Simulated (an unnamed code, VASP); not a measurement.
## SnSe2: VASP beside the unnamed code

One calculation is typed for both programs; each brings its own data sets. How far apart do they land? Of the first pair: The structure shown is the start of the unnamed-code relaxation below; VASP solves that cell, so the two are compared at the walk's first step.

Method: plane waves, with VASP 6.6.1 beside it; r2SCAN with D3(BJ), in the unnamed code.

## Step 1: The starting structure

The structure is trigonal, space group P-3m1 (No. 164). Conventional cell: a = 3.780 Å, b = 3.780 Å, c = 6.140 Å, α = 90.00°, β = 90.00°, γ = 120.00°. Nearest to Se lie 3 Sn at 2.70 Å. Nearest to Sn lie 6 Se at 2.70 Å. Farther neighbours and most contacts between anions are not listed.

## Step 2: unnamed code: relaxation, r2SCAN with D3(BJ)

The unnamed code runs on its default PAW (the set named soft_2) files.

The two programs are compared at the cell with which this relaxation starts, whose forces are those of its first step.

Input file input.yaml:

```yaml
crystal:
  lattice:
    - [3.78, 0.0, 0.0]
    - [-1.89, 3.2735760263, 0.0]
    - [0.0, 0.0, 6.14]
  atoms:
    - { symbol: Se, position: [0.3333333333, 0.6666666667, 0.0] }
    - { symbol: Sn, position: [0.0, 0.0, 0.2589576547] }
    - { symbol: Se, position: [0.6666666667, 0.3333333333, 0.5179153094] }
kpoints:
  mp_grid: { grid: [8, 8, 4] }
scf:
  occupations: { method: fixed }
  max_iter: 120
hamiltonian:
  xc: r2scan
  dispersion: d3bj
output: {}
relax:
  f_tol: 0.01
  max_steps: 40
  cell: { fix: [a, b, angles] }
```

The run is started by

```
> dft run input.yaml --threads 4 --pin off --max-ram 10240MiB --backend cpu --events-out ev --progress --plain --runs-dir out
```

Numbers of over 12 decimals in the logs are rounded to 6 here.

What it wrote:

```text
Warning: the engine holds no damping parameters fitted to this dispersion correction and functional, so the run takes those fitted to r2scan beside the three-body term, which d3bj leaves out (hamiltonian.dispersion, under Limitations)
Engine: dft, aarch64-unknown-linux-gnu
Pseudopotentials: kind: paw
Pseudopotential: Se, paw, valence charge 16, recommended cutoff 500 eV (meta_gga), Se.paw
Pseudopotential: Sn, paw, valence charge 14, recommended cutoff 500 eV (meta_gga), Sn.paw
Functional definition: r2SCAN
  parameter k0 = 0.174
  parameter k1 = 0.065
  parameter a1 = 4.9479
  exchange = r2scan_x(k0 = k0, k1 = k1, a1 = a1)
  correlation = r2scan_c
Crystal: 3 atoms, lattice volume = 75.977 Å³
Basis set: ecut = 500 eV, 1943 PW (Γ), exchange–correlation on 120×120×180 points (64 copies of the dense FFT grid, shifted against one another)
Bands: 28, of which v1, the nominal top of the filled ones, is band 23 counted from 1 (22 counted from 0)
Symmetry: 12 space group operations
Space group: P-3m1 (ITA 164), of the structure as read, at distance tolerance 4.2e-5 Å
k-points: 35 of 256
Non-local potential: Se, projectors of the file, l = 0: 2, l = 1: 2, l = 2: 3, l = 3: 1
Non-local potential: Sn, projectors of the file, l = 0: 2, l = 1: 2, l = 2: 2, l = 3: 2
PAW form: soft (Blöchl's): semilocal exchange-correlation on the pseudo side does not see the compensation charge
PAW frozen core: Se, regenerated for the run's functional (the file was generated under x = pbe(κ = 0.804, μ = 0.219515), c = pbe(β = 0.066725))
PAW frozen core: Sn, regenerated for the run's functional (the file was generated under x = pbe(κ = 0.804, μ = 0.219515), c = pbe(β = 0.066725))
PAW one-centre angular grid: Se, 590 points (default); XC on 160 Gauss nodes
PAW one-centre angular grid: Sn, 590 points (default); XC on 249 of its mesh's 2787 points in the sphere
Initial density: superposition of atomic densities (neutral atoms: chi_scale 0, normalization atom), corrected by the library's trained network
Initial wavefunctions: pseudopotential atomic-orbital guess
Functional: x = r2scan, c = r2scan; τ floored in thin density (d = 2e-4 eV/Å³)
SCF iter   1: F=—  HF=-16996.626062 eV  |F-HF|=—  |Δ(HF+E_count)|=         —  Δρ=6.68e-3  dr2=5.26e-2  dr2_τ=7.42e-3  ethr=1.77e-3  ⟨swp⟩=5.0  Hψ=3577  notcnv=0  defer=104
preconditioner: auto → Resta (q_TF=auto, 2.509 Å⁻¹)  ε∞=2.6  [insulator: Δε(μ)=1.024 eV  Ē_g=16.948 eV  n_scr=22 (ndim 8)  ℏωp=21.7 eV  f_vac=0.054  ε∞_Penn≈2.6]
SCF iter   2: F=—  HF=-16996.642190 eV  |F-HF|=—  |Δ(HF+E_count)|=   1.61e-2  Δρ=3.12e-3  dr2=5.33e-3  dr2_τ=2.14e-4  ethr=1.14e-4  ⟨swp⟩=2.7  Hψ=1900  notcnv=0  defer=104
SCF iter   3: F=—  HF=-16996.642554 eV  |F-HF|=—  |Δ(HF+E_count)|=   3.64e-4  Δρ=1.20e-3  dr2=7.73e-4  dr2_τ=1.45e-5  ethr=1.16e-5  ⟨swp⟩=2.9  Hψ=1747  notcnv=0  defer=70
automatic band count: iteration 3 solves 27 bands in place of 28: the levels show a gap, and the empty bands left out lie too high to hold charge; the band table lists the bands solved (type scf.n_extra_bands for more)
SCF iter   4: F=—  HF=-16996.642641 eV  |F-HF|=—  |Δ(HF+E_count)|=   8.63e-5  Δρ=2.34e-4  dr2=2.39e-5  dr2_τ=1.05e-6  ethr=1.68e-6  ⟨swp⟩=2.0  Hψ=1301  notcnv=0  defer=70
SCF iter   5: F=—  HF=-16996.642650 eV  |F-HF|=—  |Δ(HF+E_count)|=   9.79e-6  Δρ=7.16e-5  dr2=2.51e-6  dr2_τ=6.71e-8  ethr=5.19e-8  ⟨swp⟩=2.0  Hψ=1674  notcnv=0
SCF iter   6: F=-16996.642652 eV  HF=-16996.642652 eV  |F-HF|=1.86e-8  |Δ(HF+E_count)|=   1.77e-6  Δρ=7.74e-6  dr2=4.70e-8  dr2_τ=7.63e-10  ethr=2.17e-10  ⟨swp⟩=3.6  Hψ=3963  notcnv=0
SCF 1 converged in 6 iterations: F = -16996.642652 eV  dr2 = 4.70e-8
  greatest PAW one-centre occupation: 1.000 electrons in one spin orbital (limit 2), on the Se atom at site 2 (counted from 0), in its partial waves of l = 2
relax step   1: F+E_penalty+E_count = -16996.64265213 eV  Δ(F+E_penalty+E_count) = +0.000e0 eV  max|allowed force component| = 7.138e-2 eV/Å  Δτ_max = 0.0000 Å  P = +1.346 GPa  Ω = 75.977 Å³  fix = [a, b, alpha, beta, gamma]  reactions: a +1.821, b +1.821 GPa  (6 SCF iters, dr2 threshold 1.00e-7 eV, accepted)
[...]
relax step   3: F+E_penalty+E_count = -16996.64618332 eV  Δ(F+E_penalty+E_count) = -3.531e-3 eV  max|allowed force component| = 4.783e-4 eV/Å  Δτ_max = 0.0211 Å  P = +1.334 GPa  Ω = 76.797 Å³  energy of the carried Pulay correction = -3.270e-5 eV  fix = [a, b, alpha, beta, gamma]  reactions: a +1.796, b +1.796 GPa  (9 SCF iters, accepted)
[...]
relax step   4: F+E_penalty+E_count = -16996.64732199 eV  Δ(F+E_penalty+E_count) = -1.139e-3 eV  max|allowed force component| = 1.599e-2 eV/Å  Δτ_max = 0.0154 Å  P = +1.183 GPa  Ω = 77.574 Å³  energy of the carried Pulay correction = -6.338e-5 eV  fix = [a, b, alpha, beta, gamma]  reactions: a +1.686, b +1.686 GPa  (5 SCF iters, dr2 threshold 3.00e-7 eV, accepted)
[...]
relax step   5: F+E_penalty+E_count = -16996.64739444 eV  Δ(F+E_penalty+E_count) = -7.245e-5 eV  max|allowed force component| = 3.719e-3 eV/Å  Δτ_max = 0.0024 Å  P = +1.095 GPa  Ω = 77.767 Å³  energy of the carried Pulay correction = -7.092e-5 eV  fix = [a, b, alpha, beta, gamma]  reactions: a +1.626, b +1.626 GPa  (4 SCF iters, dr2 threshold 7.89e-8 eV, accepted)
[...]
relax step   6: F+E_penalty+E_count = -16996.64748261 eV  Δ(F+E_penalty+E_count) = -8.818e-5 eV  max|allowed force component| = 3.602e-3 eV/Å  Δτ_max = 0.0000 Å  P = +1.096 GPa  Ω = 77.767 Å³  fix = [a, b, alpha, beta, gamma]  reactions: a +1.626, b +1.626 GPa  stress off target by 3.62e-2 GPa on what of the cell is left free  SCF on the basis re-selected at this cell (its energy is not comparable with the rows above)  (6 SCF iters)
basis re-selected at this cell: Δ(F+E_penalty+E_count) = -8.818e-5 eV, ΔP = +0.001 GPa vs the last step (what re-selecting the basis moved, of the pressure what is left beyond the Pulay correction that the steps carried, after the strain that the cell walked since its last selection, with what the two solves' SCF thresholds leave and, on support functions, any second-order correction that the steps lacked; it is no measure of the basis error at this ecutwfc). The dense FFT grid was sized anew with the basis: this SCF ran on 30×30×48 points, the steps before it on 30×30×45, so part of this shift can come from that change (see relax.cell in the input reference). [rest of the remark cut]
SCF converged after 6 iterations
Free energy (F): -16996.647483 eV
Harris-Foulkes:  -16996.647483 eV  (|F-HF|=3.64e-11)
Internal energy: -16996.647483 eV  (E = F + TS)
E sigma→0 (E₀):  -16996.647483 eV
Fermi energy:    7.726721 eV
--- Per-component energies (eV) ---
  E_band       = -899.445399
  E_kinetic    = 425.533216
  E_local      = -6096.104195  (includes V_loc(G=0)·N_el)
  E_nonlocal   = -1222.013433
  E_hartree    = 3124.763250
  E_xc         = -570.041703
  E_vxc        = -314.349817  (∫ρ·V_xc dr)
  E_paw        = -8014.938649  (= ΣΔE_a)
  E_vpaw       = 41.269135  (= ΣTr[D̂ρ^β])
  E_aug_tail   = -0.000416  (compensation charges beyond the density's cutoff)
  E_vtau       = 16.693617  (kinetic-family band-sum trace: ∫τ·v_τ [+ j·A + Jᵃ·Aᵃ] dr)
  E_ewald      = -4640.546683
  E_disp       = -0.504649  (pairwise vdW)
  E_core_change = -2.794221  (= ΣΔE_core)
  E_smearing   = -0.000000  (= −TS)
  E_closure    = 0.000000  (closes the sum)
  Σ components = -16996.647483   (vs F -16996.647483, Δ=0.00e0)
--- Forces (eV/Å), atoms counted from 1 ---
  atom   1  Se    -0.00000000    -0.00000000    -0.00360233
  atom   2  Sn     0.00000000    -0.00000000     0.00000000
  atom   3  Se    -0.00000000     0.00000000     0.00360233
  max |Σ_I F_I| component: 9.25e-18 eV/Å
--- Stress (GPa, compression-positive) ---
        1.626028      -0.000000       0.000000
       -0.000000       1.626028       0.000000
        0.000000       0.000000       0.036220
  P = ⅓ Tr σ = 1.0961 GPa (10.961 kbar)
--- Relaxed structure (5 steps of the walk, 4 accepted, 1 SCFs on fresh bases) ---
  F+E_penalty+E_count = -16996.64748261 eV   max|allowed force component| = 3.602e-3 eV/Å   (the final SCF, on the basis selected at the relaxed cell)
  cell:  # Å, volume = 77.7666 Å³
    - [3.780000, 0, 0]
    - [-1.890000, 3.273576, 0]
    - [0, 0, 6.284616]
  atoms:
    - { symbol: Se, position: [0.333333, 0.666667, 0.00633626] }
    - { symbol: Sn, position: [0, 0, 0.2589576547] }
    - { symbol: Se, position: [0.666667, 0.333333, 0.511579] }
```

Wall time 12 s (4 threads of Arm Neoverse V2, shared host); peak memory 0.63 GiB.

## Step 3: VASP: single point, r2SCAN with D3(BJ), start cell, pair 1

The same cell, functional and mesh now go to VASP, with its own data sets.

Lines of VASP's logs that name or quote its potential files are left out.

Input file INCAR:

```
SYSTEM = SnSe2
PREC = Accurate
ENCUT = 440
EDIFF = 1E-06
NELM = 120
ISMEAR = 0
SIGMA = 0.01
LREAL = .FALSE.
ALGO = Normal
METAGGA = R2SCAN
IVDW = 12
VDW_S6 = 1
VDW_S8 = 0.78981345
VDW_A1 = 0.49484001
VDW_A2 = 5.73083694
LASPH = .TRUE.
NBANDS = 19
LORBIT = 11
LWAVE = .FALSE.
LCHARG = .FALSE.
ISIF = 2
GGA_COMPAT = .FALSE.
EFERMI = MIDGAP
LMIXTAU = .TRUE.
KPAR = 2
```

Input file POSCAR:

```
SnSe2
1.0
    3.7800000000      0.0000000000      0.0000000000
   -1.8900000000      3.2735760000      0.0000000000
    0.0000000000      0.0000000000      6.1400000000
Se Sn
2 1
Direct
    0.3333333333      0.6666666667      0.0000000000
    0.6666666667      0.3333333333      0.5179153094
    0.0000000000      0.0000000000      0.2589576547
```

Input file KPOINTS:

```
Automatic mesh
0
Gamma
8 8 4
0 0 0
```

PAW data sets: Se and Sn_d (PBE family, release 64).

The run is started by

```
> mpirun -np 2 vasp_std
```

What it wrote:

```text
[banner, memory and clock lines left out]
running    2 mpi-ranks, on    1 nodes
 distrk:  each k-point on    1 cores,    2 groups
 distr:  one band on    1 cores,    1 groups

 POSCAR found type information on POSCAR SeSn
 POSCAR found :  2 types and       3 ions
|                                                                             |
|               ----> ADVICE to this user running VASP <----                  |
|                                                                             |
|     You enforced a specific xc type in the INCAR file but a different       |
|     [... a line on the potential file left out ...]
|     I HOPE YOU KNOW WHAT YOU ARE DOING!                                     |
|                                                                             |

 LDA part: xc-table for (None), standard interpolation
 POSCAR, INCAR and KPOINTS ok, starting setup
 FFT: planning ... GRIDC
 FFT: planning ... GRID_SOFT
 FFT: planning ... GRID
 WAVECAR not read
 entering main loop
       N       E                     dE             d eps       ncg     rms          rms(c)
DAV:   1     0.149061051513E+03    0.14906E+03   -0.11760E+04  1350   0.147E+03
DAV:   2    -0.373158674510E+02   -0.18638E+03   -0.17985E+03  1419   0.365E+02
DAV:   3    -0.583542377496E+02   -0.21038E+02   -0.20597E+02  1629   0.115E+02
DAV:   4    -0.590048680235E+02   -0.65063E+00   -0.64954E+00  1545   0.218E+01
DAV:   5    -0.590187947308E+02   -0.13927E-01   -0.13925E-01  1807   0.337E+00    0.597E+00
DAV:   6    -0.563647474759E+02    0.26540E+01   -0.15583E+00  1703   0.187E+01    0.402E+00
DAV:   7    -0.536861548225E+02    0.26786E+01   -0.74362E-01  1405   0.569E+00    0.138E+00
DAV:   8    -0.545192855466E+02   -0.83313E+00   -0.60866E-01  1357   0.573E+00    0.613E-01
DAV:   9    -0.544874009726E+02    0.31885E-01   -0.14806E-01  1378   0.283E+00    0.378E-01
DAV:  10    -0.545507970303E+02   -0.63396E-01   -0.21769E-02  1372   0.114E+00    0.263E-01
DAV:  11    -0.545847854268E+02   -0.33988E-01   -0.51443E-02  1345   0.180E+00    0.159E-01
DAV:  12    -0.545856214912E+02   -0.83606E-03   -0.46169E-03  1492   0.531E-01    0.116E-01
DAV:  13    -0.545866489730E+02   -0.10275E-02   -0.33479E-04  1431   0.173E-01    0.819E-02
DAV:  14    -0.545880117728E+02   -0.13628E-02   -0.13702E-03  1330   0.329E-01    0.251E-02
DAV:  15    -0.545881505453E+02   -0.13877E-03   -0.29628E-04  1390   0.154E-01    0.222E-02
DAV:  16    -0.545881196247E+02    0.30921E-04   -0.12130E-04  1441   0.942E-02    0.232E-02
DAV:  17    -0.545881378831E+02   -0.18258E-04   -0.70841E-06  1506   0.197E-02    0.186E-02
DAV:  18    -0.545881377636E+02    0.11956E-06   -0.66877E-07   836   0.944E-03
   1 F= -.55105239E+02 E0= -.55105239E+02  d E =0.000000E+00
```

Hardware: 2 MPI ranks of Intel Xeon Platinum 8488C (Sapphire Rapids), shared host.

(Continued in part 2 of 2.)

[Lines on the potential files, build, host, timing and source positions are cut from VASP's logs without a mark.]

[Logs are printed without paths, hosts, clocks, repeated set-up lines and the standing remarks that a program may print on its own settings, such as how far it seeks lower states.]

[Hosts, paths, dates, database ids (printed as entryN), source tags and the programs' standing remarks are cut or masked in the printed files.]

[VASP runs that did not converge can be left out without a line of their own.]
